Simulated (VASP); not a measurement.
```
CELL_PARAMETERS angstrom
      0.00000     2.75183     2.69680
      2.69680     0.00000     2.69680
      2.69680     2.75183     0.00000
ATOMIC_POSITIONS crystal
  Mg 0.00000 0.00000 0.00000
  Se 0.50000 0.50000 0.50000
```

Method: PBE GGA, VASP's PBE PAW potentials (set 64) (plane waves; VASP 6.6.1). Run with 480 eV cut-off, 8×8×8 Γ-centred mesh, Gaussian smearing of 0.050 eV, potentials Mg Se.

Problem. What does the run give for the energy per atom (σ→0), pressure?

Solution. 
- energy per atom (σ→0) = -360.5 kJ/mol-atom
- pressure = 27.8 kbar

Total energies compare only between runs with the same potentials, cut-off and functional.

The compound is MgSe in the rock salt structure. This cell was strained or had an atom moved on purpose.
